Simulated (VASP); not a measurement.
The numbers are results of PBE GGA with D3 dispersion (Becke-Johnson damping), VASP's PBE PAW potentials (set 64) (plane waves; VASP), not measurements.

VASP ran on this input.

### INCAR
```
SYSTEM = C on Ir
PREC = Normal; ENCUT = 450; LREAL = Auto
LASPH = T; SYMPREC = 1E-4
EDIFF = 1E-6; NELM = 100; NELMIN = 4
ALGO = Normal; LMAXMIX = 6
ISMEAR = 1; SIGMA = 0.1
GGA = PE; IVDW = 12
LWAVE = F; LCHARG = F; LORBIT = 11
LVHAR = T
DIPOL = 0.5 0.5 0.5
LDIPOL = T; IDIPOL = 3
```

**POSCAR**
```
C on Ir
1
    7.3799990000     0.0000000000     0.0000000000
   -3.6900000000     6.3912670000     0.0000000000
    0.0000000000     0.0000000000    24.5510750000
Ir C
28 18
Direct
  0.0000000000   0.0000000000   0.3087605897
  0.2380487621   0.0474984947   0.3966635158
  0.1898874287   0.2376879547   0.4841546912
  0.0000000000   0.0000000000   0.5722687201
  0.1430605827   0.4286796199   0.3088856784
  0.3808068819   0.4761388344   0.3967150626
  0.3333330000   0.6666670000   0.4845366972
  0.1427597734   0.4272597959   0.5720378764
  0.2856190372   0.8569394173   0.3088856784
  0.5238611656   0.9046680474   0.3967150626
  0.4755491190   0.0949854519   0.4842822157
  0.2845000225   0.8572402266   0.5720378764
  0.4283950311   0.2856011203   0.3088702420
  0.6666670000   0.3333330000   0.3966916828
  0.6194363328   0.5244508810   0.4842822157
  0.4289025335   0.2881435197   0.5713879383
  0.5713203801   0.7143809628   0.3088856784
  0.8094497325   0.7619512379   0.3966635158
  0.7623120453   0.9521994739   0.4841546912
  0.5727402041   0.7154999775   0.5720378764
  0.7143988797   0.1427939108   0.3088702420
  0.9525015053   0.1905502675   0.3966635158
  0.9050145481   0.3805636672   0.4842822157
  0.7118564803   0.1407590139   0.5713879383
  0.8572060892   0.5716049689   0.3088702420
  0.0953319526   0.6191931181   0.3967150626
  0.0478005261   0.8101125713   0.4841546912
  0.8592409861   0.5710974665   0.5713879383
  0.3334205884   0.3327757170   0.6953298987
  0.2221412171   0.4446806633   0.6945694014
  0.3333330000   0.6666670000   0.6952557531
  0.2225394462   0.7778587829   0.6945694014
  0.3336896665   0.0002000485   0.6953962427
  0.2225630963   0.1111986838   0.6953217073
  0.6666670000   0.3333330000   0.6968141603
  0.5554024817   0.4441663998   0.6961580335
  0.6665103820   0.6663103335   0.6953962427
  0.5553193367   0.7774605538   0.6945694014
  0.6672242830   0.0006448715   0.6953298987
  0.5558336002   0.1112350819   0.6961580335
  0.9997999515   0.3334896180   0.6953962427
  0.8887649181   0.4445975183   0.6961580335
  0.9993551285   0.6665794116   0.6953298987
  0.8886355875   0.7774369037   0.6953217073
  0.0000000000   0.0000000000   0.6939128848
  0.8888013162   0.1113644125   0.6953217073
```

**KPOINTS**
```
Automatic mesh
0
Gamma
  4 4 1
0 0 0
```

POTCAR, in this order: Ir C (PBE.64 set). Program: vasp_std. Read from the step before: WAVECAR.

The resulting files:

File OSZICAR:
```
       N       E                     dE             d eps       ncg     rms          rms(c)
DAV:   1    -0.398940213916E+03   -0.39894E+03   -0.26394E-01  2984   0.218E+00    0.359E+00
DAV:   2    -0.430735152398E+03   -0.31795E+02   -0.28239E+01  2998   0.347E+01    0.534E+01
DAV:   3    -0.398817095334E+03    0.31918E+02   -0.25913E+01  2888   0.279E+01    0.541E+00
DAV:   4    -0.398813124539E+03    0.39708E-02   -0.30304E+00  2296   0.414E+00    0.193E+00
DAV:   5    -0.398788257375E+03    0.24867E-01   -0.21501E-01  2214   0.191E+00    0.389E-01
DAV:   6    -0.398791849520E+03   -0.35921E-02   -0.25576E-02  1992   0.491E-01    0.415E-01
DAV:   7    -0.398790152892E+03    0.16966E-02   -0.51658E-03  2358   0.346E-01    0.202E-01
DAV:   8    -0.398790069301E+03    0.83591E-04   -0.93287E-04  2424   0.115E-01    0.217E-01
DAV:   9    -0.398790048822E+03    0.20479E-04   -0.19904E-04  1976   0.497E-02    0.191E-01
DAV:  10    -0.398789954853E+03    0.93969E-04   -0.65529E-04  2472   0.112E-01    0.920E-02
DAV:  11    -0.398789897934E+03    0.56918E-04   -0.20293E-04  2504   0.731E-02    0.720E-02
DAV:  12    -0.398789892368E+03    0.55667E-05   -0.42116E-05  2568   0.320E-02    0.687E-02
DAV:  13    -0.398789892702E+03   -0.33392E-06   -0.89079E-06  2000   0.153E-02
   1 F= -.41709706E+03 E0= -.41709400E+03  d E =-.918536E-02
```

File OUTCAR:
```
------------------------ aborting loop because EDIFF is reached ----------------------------------------
 Edisp (eV)  -18.30717
  FORCE on cell =-STRESS in cart. coord.  units (eV):
  Direction    XX          YY          ZZ          XY          YZ          ZX
  --------------------------------------------------------------------------------------
  Total     -61.43215   -61.43216     7.71366     0.00000     0.00000    -0.00000
  in kB     -84.99484   -84.99485    10.67229     0.00001     0.00000    -0.00000
  external pressure =      -53.11 kB  Pullay stress =        0.00 kB
  volume of cell :     1158.01
      direct lattice vectors                 reciprocal lattice vectors
     7.379999000  0.000000000  0.000000000     0.135501373  0.078231760  0.000000000
    -3.690000000  6.391267000  0.000000000     0.000000000  0.156463499  0.000000000
     0.000000000  0.000000000 24.551075000     0.000000000  0.000000000  0.040731414
 POSITION                                       TOTAL-FORCE (eV/Angst)
 -----------------------------------------------------------------------------------
      0.00000      0.00000      7.58040        -0.000000     -0.000000     -0.046533
      1.58153      0.30358      9.73852        -0.004316      0.012139     -0.089019
      0.52430      1.51913     11.88652         0.004982      0.008145     -0.010602
      0.00000      0.00000     14.04981        -0.000000     -0.000000     -0.093849
     -0.52604      2.73981      7.58348        -0.009597      0.002511     -0.055494
      1.05340      3.04313      9.73978        -0.007514      0.003013     -0.075475
     -0.00000      4.26085     11.89590        -0.000000     -0.000000     -0.038508
     -0.52302      2.73073     14.04414        -0.017699      0.009062     -0.040577
     -1.05424      5.47693      7.58348         0.006973      0.007056     -0.055494
      0.52787      5.78198      9.73978         0.001148     -0.008014     -0.075475
      3.15906      0.60708     11.88965        -0.010468      0.018398     -0.016372
     -1.06361      5.47885     14.04414         0.016698      0.010797     -0.040577
      2.10769      1.82535      7.58310         0.003332      0.008623     -0.052373
      3.69000      2.13042      9.73921        -0.000000     -0.000000     -0.080065
      2.63622      3.35191     11.88965         0.021167     -0.000134     -0.016372
      2.10205      1.84160     14.02819         0.029221     -0.027449      0.013317
      1.58028      4.56580      7.58348         0.002624     -0.009567     -0.055494
      3.16214      4.86983      9.73852         0.012670     -0.002331     -0.089019
      2.11225      6.08576     11.88652        -0.009545      0.000242     -0.010602
      1.58663      4.57295     14.04414         0.001002     -0.019859     -0.040577
      4.74535      0.91263      7.58310        -0.009134     -0.001426     -0.052373
      6.32633      1.21786      9.73852        -0.008354     -0.009807     -0.089019
      5.27473      2.43228     11.88965        -0.010699     -0.018264     -0.016372
      4.73410      0.89963     14.02819         0.009161      0.039031      0.013317
      4.21696      3.65328      7.58310         0.005802     -0.007197     -0.052373
     -1.58127      3.95743      9.73978         0.006367      0.005001     -0.075475
     -2.63655      5.17765     11.88652         0.004563     -0.008387     -0.010602
      4.23385      3.65004     14.02819        -0.038382     -0.011582      0.013317
      1.23270      2.12686     17.07110        -0.108364      0.125364      0.070932
     -0.00147      2.84207     17.05243         0.107697     -0.098900      0.071564
     -0.00000      4.26085     17.06928        -0.000000     -0.000000     -0.020716
     -1.22796      4.97150     17.05243        -0.139498     -0.043818      0.071564
      2.46189      0.00128     17.07273         0.014413      0.038203      0.068495
      1.23219      0.71070     17.07090         0.049236     -0.050031      0.018318
      3.69000      2.13042     17.10754        -0.000000     -0.000000      0.136506
      2.45990      2.83879     17.09143         0.096095     -0.026038      0.119867
      2.46016      4.25857     17.07273         0.025878     -0.031583      0.068495
      1.22943      4.96896     17.05243         0.031801      0.142718      0.071564
      4.92173      0.00412     17.07110        -0.054387     -0.156528      0.070932
      3.69159      0.71093     17.09143        -0.025498      0.096240      0.119867
      6.14795      2.13142     17.07273        -0.040291     -0.006619      0.068495
      4.91852      2.84154     17.09143        -0.070597     -0.070202      0.119867
      4.91556      4.26029     17.07110         0.162751      0.031164      0.070932
      3.68939      4.96881     17.07090        -0.067947     -0.017624      0.018318
      0.00000      0.00000     17.03631        -0.000000     -0.000000      0.075422
      6.14842      0.71176     17.07090         0.018710      0.067656      0.018318
 -----------------------------------------------------------------------------------
    total drift:                               -0.002091      0.001207      0.047348
  FREE ENERGIE OF THE ION-ELECTRON SYSTEM (eV)
  ---------------------------------------------------
  free  energy   TOTEN  =      -417.0970629000 eV

  energy  without entropy=     -417.0878775355  energy(sigma->0) =     -417.09400111

 total charge

# of ion       s       p       d       tot
------------------------------------------
    1        0.647   0.521   6.885   8.053
    2        0.655   0.703   6.924   8.282
    3        0.656   0.705   6.925   8.286
    4        0.646   0.530   6.914   8.090
    5        0.647   0.522   6.884   8.053
    6        0.654   0.702   6.922   8.278
    7        0.654   0.701   6.921   8.276
    8        0.647   0.529   6.916   8.092
    9        0.647   0.522   6.884   8.053
   10        0.654   0.702   6.922   8.278
   11        0.656   0.705   6.924   8.284
   12        0.647   0.529   6.916   8.092
   13        0.647   0.522   6.884   8.052
   14        0.654   0.701   6.922   8.277
   15        0.656   0.705   6.924   8.284
   16        0.649   0.527   6.924   8.100
   17        0.647   0.522   6.884   8.053
   18        0.655   0.703   6.924   8.282
   19        0.656   0.705   6.925   8.286
   20        0.647   0.529   6.916   8.092
   21        0.647   0.522   6.884   8.052
   22        0.655   0.703   6.924   8.282
   23        0.656   0.705   6.924   8.284
   24        0.649   0.527   6.924   8.100
   25        0.647   0.522   6.884   8.052
   26        0.654   0.702   6.922   8.278
   27        0.656   0.705   6.925   8.286
   28        0.649   0.527   6.924   8.100
   29        0.867   1.791   0.000   2.659
   30        0.867   1.787   0.000   2.654
   31        0.868   1.794   0.000   2.662
   32        0.867   1.787   0.000   2.654
   33        0.867   1.792   0.000   2.659
   34        0.868   1.793   0.000   2.661
   35        0.867   1.795   0.000   2.662
   36        0.868   1.794   0.000   2.662
   37        0.867   1.792   0.000   2.659
...
```
(Selected blocks of OUTCAR.)

This is a static run: the atoms and the cell were held fixed, and forces of up to 0.18 eV/Å remain.  The large in-plane stress comes mainly from the iridium, which is stretched in the plane to fit the lattice of the graphene sheet.

The cell is a stack of two materials on one in-plane lattice.
